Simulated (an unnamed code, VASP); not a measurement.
# W2N: VASP beside the unnamed code

Contents of INCAR:

```
  PREC = Accurate
  ENCUT = 520
  EDIFF = 1E-6
  ISMEAR = 0
  SIGMA = 0.1
  LREAL = False
  LASPH = True
  NELM = 100
  ALGO = Normal
  ISIF = 2
  LWAVE = False
  LCHARG = True
  LDIPOL = True
  IDIPOL = 3
  DIPOL = 0.5 0.5 0.500
  GGA = PE
  IVDW = 12
  LELF = True
  LVHAR = True
  LVACPOTAV = True
  NBANDS = 24
```

Contents of KPOINTS:

```
regular mesh
0
Gamma
  6 6 1
```

POSCAR

```
W2N
1.0
    3.0785600000      0.0000000000      0.0000000000
   -1.5392800000      2.6661111671      0.0000000000
    0.0000000000      0.0000000000     30.0000000000
W N
2 1
Direct
    0.3333333333      0.6666666667      0.5413796350
    0.6666666667      0.3333333333      0.4586203650
    0.0000000000      0.0000000000      0.5000000000
```

Input for the unnamed code:

```yaml
crystal:
  lattice:
    - [3.07856, 0.0, 0.0]
    - [-1.53928, 2.6661111671, 0.0]
    - [0.0, 0.0, 30.0]
  atoms:
    - { symbol: W, position: [0.3333333333, 0.6666666667, 0.541379635] }
    - { symbol: W, position: [0.6666666667, 0.3333333333, 0.458620365] }
    - { symbol: "N", position: [0.0, 0.0, 0.5] }
  periodic: [true, true, false]
basis:
  ecutwfc: 420
kpoints:
  mp_grid: { grid: [6, 6, 1] }
hamiltonian:
  xc: pbe
  dispersion: d3bj
scf:
  occupations: { method: gaussian, width: 0.1 }
output:
  forces: true
  stress: true
  eigenvalues: true
```

The cell was built by a generator and needn't be a form met in nature.

Alike in both runs: task single point; functional PBE; dispersion D3(BJ); k mesh 6 × 6 × 1; occupations gaussian, width 0.1 eV; no spin polarisation.

```csv
,VASP,unnamed code
version,VASP 6.6.1,unnamed code
potentials or method,"VASP PAW PBE potentials, release 64 (W_sv, N)","scalar-relativistic, plane waves, PAW"
plane-wave cutoff (eV),520,420
valence electrons in the cell,33,33
```

The unnamed code gave:

- gap on the k mesh at the Fermi level (eV): none
- rms of the force components (eV/Å): 0.158
- work function, face that differs most (eV): 5.22

Problem. Which values does VASP return?

Solution. gap on the k mesh at the Fermi level (eV): none; rms of the force components (eV/Å): 0.125; work function, face that differs most (eV): 5.22.

Atom by atom the forces differ by 0.033 eV/Å (rms over components). A gap of «none» marks a metal or a gap that the smearing closes.

Caveats: the k mesh is coarse (spacing up to 0.39 Å⁻¹), so the values aren't converged. Spin-orbit coupling is left out, which matters for the levels of W.
